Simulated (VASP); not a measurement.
Given:

```yaml
crystal:
  lattice:
    - [0.00000, 2.44423, 2.44080]
    - [2.45050, 0.00000, 2.44080]
    - [2.45050, 2.44423, 0.00000]
  atoms:
    - { symbol: B, position: [0.00000, 0.00000, 0.00000] }
    - { symbol: As, position: [0.23088, 0.26912, 0.26912] }
```

Method: PBE GGA, VASP's PBE PAW potentials (set 64) (plane waves; VASP). Settings: 520 eV cut-off, 8×8×8 Γ-centred mesh, Gaussian smearing of 0.050 eV, potentials B As.

Task: What does the run give for the energy per atom (σ→0), pressure?

Result: 
The energy per atom (σ→0) comes out as -5.662 eV/atom and the pressure comes out as -5.00 GPa.

Only differences to runs with the same potentials and settings are physical.

The compound is BAs in the zinc blende structure. The cell was not relaxed at this level, atoms are displaced from their ideal sites.
